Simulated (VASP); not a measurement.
Data:

```yaml
crystal:
  lattice:
    - [4.19510, 0.00000, 0.00000]
    - [0.00000, 4.19510, 0.00000]
    - [0.00000, 0.00000, 4.19510]
  atoms:
    - { symbol: Rb, position: [0.50000, 0.50000, 0.50000] }
    - { symbol: Au, position: [0.00000, 0.00000, 0.00000] }
```

Method: PBE GGA, VASP's PBE PAW potentials (set 64) (plane waves; VASP). Numerical set-up: 400 eV cut-off, Gaussian smearing of 0.050 eV, potentials Rb_sv Au.

Unless said otherwise, spin-orbit coupling is left out, though it shifts the bands of the heavy elements here.

Task: What does the run give for the band gap (along the path) with the smallest direct gap where there is one?

Result: 
```json
{
 "band gap (along the path)": "0.41 eV",
 "smallest direct gap (along the path)": "1.85 eV"
}
```

The structure comes from a computed database's RbAu entry (Pm-3m); how it stands against other phases isn't given here. It was relaxed first, which changed the volume by +7 %.
